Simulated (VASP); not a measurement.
Here is the system:

```
CELL_PARAMETERS angstrom
      3.06476     0.00000     0.00000
      0.00000     4.33423     0.00000
      0.00000     0.00000    24.20892
ATOMIC_POSITIONS crystal
  Ti 0.00000 0.00000 0.34817
  Ti 0.50000 0.50000 0.40312
  Ti 0.00000 0.00000 0.47058
  Ti 0.50000 0.50000 0.52942
  Ti 0.00000 0.00000 0.59688
  Ti 0.50000 0.50000 0.65183
  C  0.50000 0.00000 0.40284
  C  0.00000 0.50000 0.34319
  C  0.50000 0.00000 0.53070
  C  0.00000 0.50000 0.46930
  C  0.50000 0.00000 0.65681
  C  0.00000 0.50000 0.59716
```

The numbers are results of PBE GGA, VASP's PBE PAW potentials (set 64) (plane waves; VASP), not measurements. Numerical set-up: PREC = Normal, 450 eV cut-off, 9×7×1 Γ-centred mesh, first-order Methfessel-Paxton smearing of 0.10 eV, potentials Ti_sv C.

### Question
Predict the energy per atom (σ→0), band gap (on the k-mesh) with the smallest direct gap where there is one.

### Answer

The band gap (on the k-mesh) comes out as none (metal, semimetal or under 0.01 eV) and the energy per atom (σ→0) is -8.859 eV/atom.

The absolute energy has meaning only against runs of the same code, potentials and settings.

The cell is a thin slab with vacuum, built from TiC (rock salt): (110) face.
